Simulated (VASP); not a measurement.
Computed with PBE GGA, VASP's PBE PAW potentials (set 64) (plane waves; VASP 6.6.1).

Input for VASP

### INCAR
```
SYSTEM = Ga31Sb32
PREC = Normal
ENCUT = 400
EDIFF = 1E-5
NELM = 100
ALGO = Fast
LREAL = Auto
LASPH = .TRUE.
ISMEAR = 0
SIGMA = 0.05
GGA = PE
LMAXMIX = 4
LWAVE = .FALSE.
LCHARG = .FALSE.
NELMIN = 4
ISYM = 0
NELECT = 252.0
ISPIN = 2
NUPDOWN = 2
MAGMOM = 63*0.0317
LORBIT = 10
IBRION = 2
ISIF = 2
NSW = 60
EDIFFG = -0.03
```

File KPOINTS:
```
Regular mesh
0
G
1 1 1
```

### POSCAR
```
Ga31Sb32
1.0
 12.4495035576   0.0000000000   0.0000000000
  0.0000000000  12.4495035576   0.0000000000
  0.0000000000   0.0000000000  12.4495035576
Ga Sb
31 32
Cartesian
  6.2247517788   0.0000000000   0.0000000000
  9.3371276682   3.1123758894   0.0000000000
  9.3371276682   0.0000000000   3.1123758894
  0.0000000000   0.0000000000   0.0000000000
  3.1123758894   3.1123758894   0.0000000000
  6.2247517788   6.2247517788   0.0000000000
  9.3371276682   9.3371276682   0.0000000000
  3.1123758894   0.0000000000   3.1123758894
  6.2247517788   3.1123758894   3.1123758894
  9.3371276682   6.2247517788   3.1123758894
  6.2247517788   0.0000000000   6.2247517788
  9.3371276682   3.1123758894   6.2247517788
  9.3371276682   0.0000000000   9.3371276682
  0.0000000000   6.2247517788   0.0000000000
  3.1123758894   9.3371276682   0.0000000000
  0.0000000000   3.1123758894   3.1123758894
  3.1123758894   6.2247517788   3.1123758894
  6.2247517788   9.3371276682   3.1123758894
  0.0000000000   0.0000000000   6.2247517788
  3.1123758894   3.1123758894   6.2247517788
  9.3371276682   9.3371276682   6.2247517788
  3.1123758894   0.0000000000   9.3371276682
  6.2247517788   3.1123758894   9.3371276682
  9.3371276682   6.2247517788   9.3371276682
  0.0000000000   9.3371276682   3.1123758894
  0.0000000000   6.2247517788   6.2247517788
  3.1123758894   9.3371276682   6.2247517788
  0.0000000000   3.1123758894   9.3371276682
  3.1123758894   6.2247517788   9.3371276682
  6.2247517788   9.3371276682   9.3371276682
  0.0000000000   9.3371276682   9.3371276682
  7.7809397235   1.5561879447   1.5561879447
 10.8933156129   4.6685638341   1.5561879447
 10.8933156129   1.5561879447   4.6685638341
  1.5561879447   1.5561879447   1.5561879447
  4.6685638341   4.6685638341   1.5561879447
  7.7809397235   7.7809397235   1.5561879447
 10.8933156129  10.8933156129   1.5561879447
  4.6685638341   1.5561879447   4.6685638341
  7.7856954339   4.7162454327   4.7091118672
 10.8933156129   7.7809397235   4.6685638341
  7.7809397235   1.5561879447   7.7809397235
 10.8933156129   4.6685638341   7.7809397235
 10.8933156129   1.5561879447  10.8933156129
  1.5561879447   7.7809397235   1.5561879447
  4.6685638341  10.8933156129   1.5561879447
  1.5561879447   4.6685638341   4.6685638341
  4.6793575537   7.8004107471   4.6726846198
  7.7809397235  10.8933156129   4.6685638341
  1.5561879447   1.5561879447   7.7809397235
  4.6809510901   4.7163574783   7.7978336998
  7.7755117399   7.7528162950   7.8202926042
 10.8933156129  10.8933156129   7.7809397235
  4.6685638341   1.5561879447  10.8933156129
  7.7809397235   4.6685638341  10.8933156129
 10.8933156129   7.7809397235  10.8933156129
  1.5561879447  10.8933156129   4.6685638341
  1.5561879447   7.7809397235   7.7809397235
  4.6685638341  10.8933156129   7.7809397235
  1.5561879447   4.6685638341  10.8933156129
  4.6685638341   7.7809397235  10.8933156129
  7.7809397235  10.8933156129  10.8933156129
  1.5561879447  10.8933156129  10.8933156129
```

POTCAR, in this order: Ga Sb (PBE.64 set). Program: vasp_gam.

The cell is charged, with a uniform compensating background. NUPDOWN holds the spin moment at 2 μB, so this need not be the lowest spin state. The supercell is sampled at Γ alone, which is coarse: total energies, pressure and levels can be off, energies of defects by several tenths of an eV.

Question: What does the run give for the energy per atom (σ→0)?

Answer: 
| Item | Value |
|---|---|
| energy per atom (σ→0) | -3.633 eV/atom |

File OSZICAR:
```
...
  11 F= -.22888497E+03 E0= -.22886570E+03  d E =-.385532E-02  mag=     2.0000
       N       E                     dE             d eps       ncg     rms          rms(c)
DAV:   1    -0.228886137677E+03   -0.11744E-02   -0.72001E-02   664   0.513E-01    0.942E-02
RMM:   2    -0.228886481024E+03   -0.34335E-03   -0.40480E-03   636   0.109E-01    0.319E-02
RMM:   3    -0.228886548199E+03   -0.67175E-04   -0.65781E-04   663   0.456E-02    0.162E-02
RMM:   4    -0.228886558251E+03   -0.10052E-04   -0.12070E-04   624   0.197E-02    0.123E-02
RMM:   5    -0.228886559027E+03   -0.77595E-06   -0.15532E-05   392   0.828E-03
  12 F= -.22888656E+03 E0= -.22886731E+03  d E =-.159057E-02  mag=     2.0000
```

The cell is a supercell with a defect, built from GaSb (zinc blende): vac_Ga, charge +1.
